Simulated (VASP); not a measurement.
ZrS$_{2}$ (1T layered) is relaxed at rising pressure, each step from the one before. Symmetry mostly holds the structure type, and other phases were not tried. The mesh follows the cell, and a change of mesh leaves a small step in the series.

Consider the following.

```yaml
crystal:
  lattice:
    - [1.79826, -3.11468, 0.00000]
    - [1.79826, 3.11468, 0.00000]
    - [0.00000, 0.00000, 5.63990]
  atoms:
    - { symbol: Zr, position: [0.00000, 0.00000, 0.00000] }
    - { symbol: S, position: [0.33333, 0.66667, 0.25748] }
    - { symbol: S, position: [0.66667, 0.33333, 0.74252] }
```

The numbers are results of LDA (Ceperley-Alder, Perdew-Zunger), VASP's LDA PAW potentials (set 64) (plane waves; VASP), not measurements. Numerical set-up: 500 eV cut-off, Γ-centred meshes as listed, Gaussian smearing of 0.050 eV at 0 GPa and first-order Methfessel–Paxton smearing of 0.1 eV at all higher pressures, potentials Zr_sv S.

```json
[
 {"P (GPa)": "0", "V (Å³/atom)": "21.06", "H − H(0) (eV/atom)": "0.000", "space group": "P-3m1", "k-mesh": "7×7×4"},
 {"P (GPa)": "5", "V (Å³/atom)": "19.19", "H − H(0) (eV/atom)": "0.624", "space group": "P-3m1", "k-mesh": "10×10×6"},
 {"P (GPa)": "10", "V (Å³/atom)": "…", "H − H(0) (eV/atom)": "…", "space group": "P-3m1", "k-mesh": "10×10×6"},
 {"P (GPa)": "20", "V (Å³/atom)": "…", "H − H(0) (eV/atom)": "…", "space group": "P-3m1", "k-mesh": "11×11×6"},
 {"P (GPa)": "30", "V (Å³/atom)": "15.42", "H − H(0) (eV/atom)": "3.282", "space group": "P-3m1", "k-mesh": "11×11×6"},
 {"P (GPa)": "45", "V (Å³/atom)": "14.09", "H − H(0) (eV/atom)": "4.661", "space group": "P-3m1", "k-mesh": "11×11×6"}
]
```

### Question
What belongs in the gaps?

### Answer

- 20, V (Å³/atom): 16.59
- 20, H − H(0) (eV/atom): 2.284
- 10, V (Å³/atom): 18.08
- 10, H − H(0) (eV/atom): 1.205

Pressures at which the relaxation failed are left out.

The compound is ZrS2 in the 1T layered structure.
